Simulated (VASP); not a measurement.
Computed with PBE GGA, VASP's PBE PAW potentials (set 64) (plane waves; VASP).

A VASP calculation is set up with these files.

**INCAR**
```
SYSTEM = Mg32O31
PREC = Normal; ENCUT = 400; LREAL = Auto
LASPH = .TRUE.; ISYM = 0
EDIFF = 1E-5; NELM = 100; NELMIN = 4
ALGO = Fast
ISMEAR = 0; SIGMA = 0.05
GGA = PE
ISPIN = 2; MAGMOM = 63*0.0317; NUPDOWN = 2
IBRION = 2; NSW = 60; ISIF = 2
EDIFFG = -0.03
LWAVE = .TRUE.; LCHARG = .FALSE.; LORBIT = 10
```

File POSCAR:
```
Mg32O31
1.0
  8.4869590160   0.0000000000   0.0000000000
  0.0000000000   8.4869590160   0.0000000000
  0.0000000000   0.0000000000   8.4869590160
Mg O
32 31
Cart
  4.2434795080   0.0000000000   0.0000000000
  6.3652192620   2.1217397540   0.0000000000
  6.3652192620   0.0000000000   2.1217397540
  0.0000000000   0.0000000000   0.0000000000
  2.1217397540   2.1217397540   0.0000000000
  4.2710112030   4.2483934573   8.4525104494
  6.3652192620   6.3652192620   0.0000000000
  2.1217397540   0.0000000000   2.1217397540
  4.2777922833   2.1323739136   2.1172416657
  6.3166653695   4.2071468365   2.1363882453
  4.2434795080   0.0000000000   4.2434795080
  6.3652192620   2.1217397540   4.2434795080
  6.3652192620   0.0000000000   6.3652192620
  0.0000000000   4.2434795080   0.0000000000
  2.1217397540   6.3652192620   0.0000000000
  0.0000000000   2.1217397540   2.1217397540
  2.1285208343   4.2445573518   2.1224187107
  4.1966399812   6.3348189748   2.0978404774
  0.0000000000   0.0000000000   4.2434795080
  2.1217397540   2.1217397540   4.2434795080
  4.2792180924   4.1941533022   4.2056446447
  6.3652192620   6.3652192620   4.2434795080
  2.1217397540   0.0000000000   6.3652192620
  4.2434795080   2.1217397540   6.3652192620
  6.3652192620   4.2434795080   6.3652192620
  0.0000000000   6.3652192620   2.1217397540
  0.0000000000   4.2434795080   4.2434795080
  2.1217397540   6.3652192620   4.2434795080
  0.0000000000   2.1217397540   6.3652192620
  2.1217397540   4.2434795080   6.3652192620
  4.2434795080   6.3652192620   6.3652192620
  0.0000000000   6.3652192620   6.3652192620
  6.3261622766   2.1329085921   2.1012182871
  0.0000000000   4.2434795080   2.1217397540
  0.0000000000   2.1217397540   4.2434795080
  2.0944881286   2.1247526245   2.1410815336
  6.3904594781   6.3677059410   2.1525643891
  0.0000000000   0.0000000000   2.1217397540
  4.2067818972   2.1046215577   4.2102530635
  6.3856219115   4.2930433487   4.2572623294
  0.0000000000   6.3652192620   4.2434795080
  6.3652192620   2.1217397540   6.3652192620
  0.0000000000   4.2434795080   6.3652192620
  0.0000000000   2.1217397540   0.0000000000
  2.1267215989   6.3837547805   2.1342495316
  4.2434795080   0.0000000000   2.1217397540
  2.1292676866   4.2160920913   4.2446931431
  4.2393887938   6.3696324807   4.2511941537
  6.3652192620   0.0000000000   4.2434795080
  2.1217397540   2.1217397540   6.3652192620
  4.2434795080   4.2434795080   6.3652192620
  6.3652192620   6.3652192620   6.3652192620
  0.0000000000   0.0000000000   6.3652192620
  4.2455927608   2.0943608242   0.0042944013
  6.4057614652   4.2454484825   0.0440388303
  0.0000000000   6.3652192620   0.0000000000
  2.1217397540   0.0000000000   4.2434795080
  2.1217397540   6.3652192620   6.3652192620
  4.2434795080   0.0000000000   6.3652192620
  2.1509603539   4.2113309072   0.0459653700
  4.1979554598   6.3443668037   8.4413076635
  6.3652192620   0.0000000000   0.0000000000
  2.1217397540   0.0000000000   0.0000000000
```

File KPOINTS:
```
Automatic mesh
0
Gamma
1 1 1
0 0 0
```

POTCAR, in this order: Mg O (PBE.64 set). Program: vasp_gam.

Output of the run:

OSZICAR:
```
       N       E                     dE             d eps       ncg     rms          rms(c)
DAV:   1     0.220118172405E+04    0.22012E+04   -0.11874E+05   648   0.124E+03
DAV:   2    -0.156324730757E+03   -0.23575E+04   -0.22583E+04   944   0.322E+02
DAV:   3    -0.411056949854E+03   -0.25473E+03   -0.25289E+03   736   0.113E+02
DAV:   4    -0.415839184080E+03   -0.47822E+01   -0.47728E+01   744   0.169E+01
DAV:   5    -0.415884703986E+03   -0.45520E-01   -0.45506E-01   720   0.169E+00    0.397E+01
RMM:   6    -0.366325507597E+03    0.49559E+02   -0.22444E+02   632   0.311E+01    0.119E+01
RMM:   7    -0.366838926944E+03   -0.51342E+00   -0.14334E+01   633   0.702E+00    0.811E+00
RMM:   8    -0.366450753770E+03    0.38817E+00   -0.17477E+00   633   0.428E+00    0.104E+00
RMM:   9    -0.366467725221E+03   -0.16971E-01   -0.26812E-01   633   0.113E+00    0.576E-01
RMM:  10    -0.366471698458E+03   -0.39732E-02   -0.76551E-02   633   0.578E-01    0.275E-01
RMM:  11    -0.366474808759E+03   -0.31103E-02   -0.13986E-02   632   0.254E-01    0.166E-01
RMM:  12    -0.366474637507E+03    0.17125E-03   -0.28212E-03   632   0.131E-01    0.409E-02
RMM:  13    -0.366474762228E+03   -0.12472E-03   -0.49970E-04   633   0.569E-02    0.380E-02
RMM:  14    -0.366474751723E+03    0.10505E-04   -0.11678E-04   565   0.226E-02    0.159E-02
RMM:  15    -0.366474759770E+03   -0.80465E-05   -0.12372E-04   570   0.222E-02    0.116E-02
RMM:  16    -0.366474757327E+03    0.24431E-05   -0.13721E-05   383   0.849E-03
   1 F= -.36647476E+03 E0= -.36647476E+03  d E =-.366475E+03  mag=     2.0000
       N       E                     dE             d eps       ncg     rms          rms(c)
DAV:   1    -0.367320674232E+03   -0.84591E+00   -0.17777E+02   676   0.380E+01    0.182E+00
RMM:   2    -0.367579046738E+03   -0.25837E+00   -0.40885E+00   632   0.535E+00    0.105E+00
RMM:   3    -0.367535994590E+03    0.43052E-01   -0.23273E-01   633   0.139E+00    0.788E-01
RMM:   4    -0.367503212534E+03    0.32782E-01   -0.18554E-01   632   0.889E-01    0.326E-01
RMM:   5    -0.367502715932E+03    0.49660E-03   -0.14129E-02   633   0.279E-01    0.185E-01
RMM:   6    -0.367502554375E+03    0.16156E-03   -0.11343E-02   632   0.230E-01    0.150E-01
RMM:   7    -0.367502255213E+03    0.29916E-03   -0.10475E-03   634   0.760E-02    0.821E-02
RMM:   8    -0.367502325259E+03   -0.70046E-04   -0.30138E-03   632   0.115E-01    0.809E-02
RMM:   9    -0.367502182422E+03    0.14284E-03   -0.33739E-04   631   0.422E-02    0.332E-02
RMM:  10    -0.367502175749E+03    0.66728E-05   -0.30288E-04   623   0.373E-02    0.141E-02
RMM:  11    -0.367502173717E+03    0.20323E-05   -0.13950E-05   385   0.890E-03
   2 F= -.36750217E+03 E0= -.36750217E+03  d E =-.102742E+01  mag=     2.0000
       N       E                     dE             d eps       ncg     rms          rms(c)
DAV:   1    -0.367503427790E+03   -0.12520E-02   -0.26565E-01   736   0.149E+00    0.695E-02
RMM:   2    -0.367503754373E+03   -0.32658E-03   -0.54268E-03   632   0.200E-01    0.395E-02
RMM:   3    -0.367503679906E+03    0.74467E-04   -0.31944E-04   632   0.509E-02    0.286E-02
RMM:   4    -0.367503631544E+03    0.48361E-04   -0.23400E-04   613   0.309E-02    0.937E-03
RMM:   5    -0.367503631020E+03    0.52374E-06   -0.23039E-05   423   0.105E-02
   3 F= -.36750363E+03 E0= -.36750363E+03  d E =-.102887E+01  mag=     2.0000
       N       E                     dE             d eps       ncg     rms          rms(c)
DAV:   1    -0.367548654627E+03   -0.45023E-01   -0.77859E+00   680   0.804E+00    0.430E-01
RMM:   2    -0.367564167941E+03   -0.15513E-01   -0.18156E-01   632   0.115E+00    0.209E-01
RMM:   3    -0.367563689779E+03    0.47816E-03   -0.97754E-03   633   0.286E-01    0.153E-01
RMM:   4    -0.367562942828E+03    0.74695E-03   -0.42413E-03   633   0.157E-01    0.462E-02
RMM:   5    -0.367562916537E+03    0.26291E-04   -0.33713E-04   634   0.457E-02    0.212E-02
RMM:   6    -0.367562930032E+03   -0.13495E-04   -0.23858E-04   606   0.292E-02    0.201E-02
RMM:   7    -0.367562922935E+03    0.70966E-05   -0.31254E-05   455   0.126E-02
   4 F= -.36756292E+03 E0= -.36756292E+03  d E =-.592919E-01  mag=     2.0000
       N       E                     dE             d eps       ncg     rms          rms(c)
DAV:   1    -0.367568027752E+03   -0.50977E-02   -0.40491E+00   688   0.581E+00    0.312E-01
RMM:   2    -0.367575982752E+03   -0.79550E-02   -0.93977E-02   632   0.820E-01    0.149E-01
RMM:   3    -0.367575725014E+03    0.25774E-03   -0.49906E-03   633   0.203E-01    0.109E-01
RMM:   4    -0.367575338611E+03    0.38640E-03   -0.21487E-03   633   0.112E-01    0.323E-02
RMM:   5    -0.367575326851E+03    0.11760E-04   -0.17413E-04   619   0.329E-02    0.145E-02
RMM:   6    -0.367575333986E+03   -0.71350E-05   -0.10865E-04   571   0.197E-02    0.135E-02
RMM:   7    -0.367575330839E+03    0.31464E-05   -0.15556E-05   395   0.874E-03
   5 F= -.36757533E+03 E0= -.36757533E+03  d E =-.716998E-01  mag=     2.0000
       N       E                     dE             d eps       ncg     rms          rms(c)
DAV:   1    -0.367579840904E+03   -0.45069E-02   -0.20035E+00   688   0.416E+00    0.204E-01
RMM:   2    -0.367583282738E+03   -0.34418E-02   -0.43839E-02   632   0.572E-01    0.105E-01
RMM:   3    -0.367583068948E+03    0.21379E-03   -0.23263E-03   633   0.141E-01    0.768E-02
RMM:   4    -0.367582856847E+03    0.21210E-03   -0.11773E-03   632   0.790E-02    0.216E-02
RMM:   5    -0.367582851030E+03    0.58168E-05   -0.97305E-05   588   0.238E-02
   6 F= -.36758285E+03 E0= -.36758285E+03  d E =-.752019E-02  mag=     2.0000
       N       E                     dE             d eps       ncg     rms          rms(c)
DAV:   1    -0.367582870559E+03   -0.13713E-04   -0.38476E-02   784   0.577E-01    0.275E-02
RMM:   2    -0.367582944472E+03   -0.73912E-04   -0.87908E-04   632   0.811E-02    0.171E-02
RMM:   3    -0.367582940738E+03    0.37338E-05   -0.48080E-05   521   0.201E-02    0.124E-02
RMM:   4    -0.367582936636E+03    0.41020E-05   -0.24014E-05   406   0.115E-02
   7 F= -.36758294E+03 E0= -.36758294E+03  d E =-.760580E-02  mag=     2.0000
       N       E                     dE             d eps       ncg     rms          rms(c)
DAV:   1    -0.367583725523E+03   -0.78479E-03   -0.34853E-01   704   0.173E+00    0.839E-02
RMM:   2    -0.367584344143E+03   -0.61862E-03   -0.71075E-03   632   0.231E-01    0.363E-02
RMM:   3    -0.367584326152E+03    0.17992E-04   -0.37388E-04   633   0.569E-02    0.260E-02
RMM:   4    -0.367584302146E+03    0.24006E-04   -0.13345E-04   614   0.274E-02    0.652E-03
RMM:   5    -0.367584302588E+03   -0.44273E-06   -0.11124E-05   382   0.836E-03
   8 F= -.36758430E+03 E0= -.36758430E+03  d E =-.136595E-02  mag=     2.0000
```

OUTCAR:
```
------------------------ aborting loop because EDIFF is reached ----------------------------------------
  FORCE on cell =-STRESS in cart. coord.  units (eV):
  Direction    XX          YY          ZZ          XY          YZ          ZX
  --------------------------------------------------------------------------------------
  Total       -6.2763083     -6.2516835     -6.3475866      0.0024526      0.0025907      0.0028009
  in kB      -16.4497209    -16.3851812    -16.6365358      0.0064279      0.0067900      0.0073410
  external PRESSURE =     -16.4904793 kB  Pullay stress =       0.0000000 kB
  volume of cell :      611.30
      direct lattice vectors                 reciprocal lattice vectors
     8.486959016  0.000000000  0.000000000     0.117827834  0.000000000  0.000000000
     0.000000000  8.486959016  0.000000000     0.000000000  0.117827834  0.000000000
     0.000000000  0.000000000  8.486959016     0.000000000  0.000000000  0.117827834
  FREE ENERGIE OF THE ION-ELECTRON SYSTEM (eV)
  ---------------------------------------------------
  free  energy   TOTEN  =      -367.5843025884 eV

  energy  without entropy=     -367.5843025884  energy(sigma->0) =     -367.58430259

 total charge

# of ion       s       p       d       tot
------------------------------------------
    1        0.150   0.171   0.073   0.394
    2        0.151   0.172   0.074   0.397
    3        0.150   0.171   0.073   0.394
    4        0.151   0.170   0.073   0.394
    5        0.151   0.172   0.074   0.397
    6        0.155   0.177   0.075   0.407
    7        0.151   0.172   0.074   0.397
    8        0.150   0.171   0.073   0.394
    9        0.155   0.177   0.075   0.407
   10        0.155   0.177   0.075   0.407
   11        0.150   0.171   0.073   0.394
   12        0.151   0.172   0.074   0.397
   13        0.151   0.170   0.073   0.394
   14        0.150   0.171   0.073   0.394
   15        0.151   0.172   0.074   0.397
   16        0.150   0.171   0.073   0.394
   17        0.155   0.177   0.075   0.407
   18        0.155   0.177   0.075   0.407
   19        0.151   0.170   0.073   0.394
   20        0.151   0.172   0.074   0.397
   21        0.155   0.177   0.075   0.407
   22        0.151   0.172   0.074   0.397
   23        0.151   0.170   0.073   0.394
   24        0.150   0.171   0.073   0.394
   25        0.150   0.171   0.073   0.394
   26        0.150   0.171   0.073   0.394
   27        0.150   0.171   0.073   0.394
   28        0.151   0.172   0.074   0.397
   29        0.151   0.170   0.073   0.394
   30        0.150   0.171   0.073   0.394
   31        0.150   0.171   0.073   0.394
   32        0.151   0.170   0.073   0.394
   33        1.573   3.553   0.000   5.126
   34        1.575   3.575   0.000   5.150
   35        1.574   3.555   0.000   5.129
   36        1.573   3.553   0.000   5.126
   37        1.573   3.553   0.000   5.126
   38        1.573   3.558   0.000   5.131
   39        1.573   3.553   0.000   5.126
   40        1.573   3.553   0.000   5.126
   41        1.574   3.555   0.000   5.129
   42        1.574   3.555   0.000   5.129
   43        1.573   3.558   0.000   5.131
   44        1.574   3.555   0.000   5.129
   45        1.573   3.553   0.000   5.126
   46        1.575   3.575   0.000   5.150
   47        1.573   3.553   0.000   5.126
   48        1.573   3.553   0.000   5.126
   49        1.574   3.555   0.000   5.129
   50        1.574   3.555   0.000   5.129
   51        1.575   3.575   0.000   5.150
   52        1.574   3.555   0.000   5.129
   53        1.576   3.558   0.000   5.134
   54        1.573   3.553   0.000   5.126
   55        1.573   3.553   0.000   5.126
   56        1.574   3.555   0.000   5.129
   57        1.574   3.555   0.000   5.129
   58        1.574   3.555   0.000   5.129
   59        1.573   3.558   0.000   5.131
   60        1.573   3.553   0.000   5.125
   61        1.573   3.553   0.000   5.126
   62        1.574   3.555   0.000   5.129
   63        1.574   3.555   0.000   5.129
--------------------------------------------------
tot         53.622 115.762   2.356 171.740

 magnetization (x)

# of ion       s       p       d       tot
------------------------------------------
    1        0.008   0.000   0.000   0.009
    2        0.008   0.000   0.000   0.008
    3        0.008   0.000   0.000   0.009
    4        0.010   0.000   0.000   0.010
    5        0.008   0.000   0.000   0.008
    6        0.007   0.009   0.004   0.020
    7        0.008   0.000   0.000   0.008
    8        0.008   0.000   0.000   0.009
    9        0.007   0.009   0.004   0.020
   10        0.007   0.009   0.004   0.020
   11        0.008   0.000   0.000   0.009
   12        0.008   0.000   0.000   0.008
   13        0.010   0.000   0.000   0.010
   14        0.008   0.000   0.000   0.009
   15        0.008   0.000   0.000   0.008
   16        0.008   0.000   0.000   0.009
   17        0.007   0.009   0.004   0.020
   18        0.007   0.009   0.004   0.020
...
```
(Selected blocks of OUTCAR.)

CONTCAR:
```
Mg32O31
   1.00000000000000
     8.4869590160000001    0.0000000000000000    0.0000000000000000
     0.0000000000000000    8.4869590160000001    0.0000000000000000
     0.0000000000000000    0.0000000000000000    8.4869590160000001
  Mg              O
    32    31
Direct
     0.4998936277917017    0.9994054214973965    0.9982159560765301
     0.7500048585152171    0.2498456878084606    0.0000359806240497
     0.7510180226910514    0.9997148301355493    0.2499766827374897
     0.0000103843687019    0.9998517770027670    0.9991587120321807
     0.2500600857126713    0.2497601043485688    0.0001104102086946
     0.5002906963735340    0.4995498594446989    0.9881778446520897
     0.7499751268421395    0.7497859762475720    0.0001289379003314
     0.2483560729481744    0.9997326674542235    0.2499879227712101
     0.4998294794785771    0.2379655239585462    0.2496221673256315
     0.7613395940214925    0.5000109300318049    0.2502442516200713
     0.4998463910499375    0.9996999637461180    0.5009115186451603
     0.7499489924193388    0.2497639361058783    0.5000032928176577
     0.7508888160904272    0.9998976127095639    0.7500633330793244
     0.0001857693078352    0.4998438633180387    0.9991462348312887
     0.2499843670830426    0.7495353174745994    0.0000134952642329
     0.9995617278458625    0.2485771044029912    0.2501373004168579
     0.2386507359787147    0.4995739041522274    0.2502704242516179
     0.4996079781099706    0.7608640784377831    0.2496972511764410
     0.9999333924184530    0.9999262080416379    0.5010142945843797
     0.2498521074864576    0.2496730399233961    0.4999662233223300
     0.5002187839892215    0.4995048986550593    0.5110653247734381
     0.7498713684662119    0.7500220863976986    0.5000273104107158
     0.2489827759316669    0.9998205125290835    0.7500375757374946
     0.5001132043140598    0.2482848599676937    0.7496853819533714
     0.7516566161502806    0.4999657249575178    0.7500095323759775
     0.9999529447410102    0.7512367988414201    0.2501962211701315
     0.0000785983148892    0.4999256208171081    0.5016238237287629
     0.2500043641122383    0.7497133567298219    0.5000589958948339
     0.9999721906331822    0.2490800648309180    0.7501085375932240
     0.2489546179974117    0.4996003487748886    0.7500330292579827
     0.4999602000390763    0.7509323093379392    0.7496338719424088
     0.0000969128427967    0.7508231956299316    0.7501563837379629
     0.7467932046332588    0.2528389727057085    0.2500252514169753
     0.9999740220932908    0.4998616249135350    0.2503009069872709
     0.9999268281627800    0.2509559209914473    0.4990610194758187
     0.2528929105631138    0.2525735564969758    0.2500299100397048
     0.7466103422595489    0.7467845611285270    0.2500566698870494
     0.9996690116663395    0.9998781501190569    0.2501025019116596
     0.5000337296271118    0.2525399898469781    0.4965223507397524
     0.7471891003790543    0.4998787005827460    0.4970483367984282
     0.9999382099543765    0.7488808733362647    0.4990370763604520
     0.7490039957738361    0.2509763987762322    0.7500307785319201
     0.0003339348135667    0.4999125057898442    0.7502719033454316
     0.9999254306138794    0.2509746153682568    0.0012046281069322
     0.2527200746141408    0.7467036838883959    0.2500545702255486
     0.4996817901106249    0.9994893022924202    0.2496671632263094
     0.2531456498706523    0.4996115933686214    0.4968761728585925
     0.4998834026409864    0.7465911053617253    0.4966534418708585
     0.7488465609665691    0.9997566875183882    0.4989428026137551
     0.2511074552860068    0.2509221666425732    0.7499803783719698
     0.5002381324709408    0.4995330117100538    0.7497014086732803
     0.7489601090762923    0.7488338608163483    0.7500029535666157
     0.9999681804316732    0.9999704887313386    0.7500774600846793
     0.5001475996665178    0.2526072735027146    0.0028402214890333
     0.7470086158003758    0.4999179340206086    0.0031978854816256
     0.0001067329773652    0.7487357654462989    0.0013053866135369
     0.2509426792401606    0.9998128293555909    0.4989947108439678
     0.2511302678693127    0.7485219370117694    0.7499973391105739
     0.4998848456245219    0.9996723981401684    0.7496739928512151
     0.2534260938015505    0.4996065106003050    0.0033938643697313
     0.4998960216254338    0.7465721266177300    0.0027732586901635
     0.7489564280350431    0.9997307096471169    0.0010622098975118
     0.2509528352863323    0.9997761615613531    0.0009982226457703
```

At this cut-off the stress carries a Pulay error, which pulls relaxed volumes low. The supercell is sampled at Γ alone, which is coarse: total energies, pressure and levels can be off, energies of defects by several tenths of an eV.

The cell is a supercell with a defect, built from MgO (rock salt): vac_O, a neutral oxygen vacancy. NUPDOWN = 2 holds it in a triplet, which is an excited state: the ground state of this vacancy is a closed-shell singlet, so the energy and relaxed positions here aren't those of the ground state.
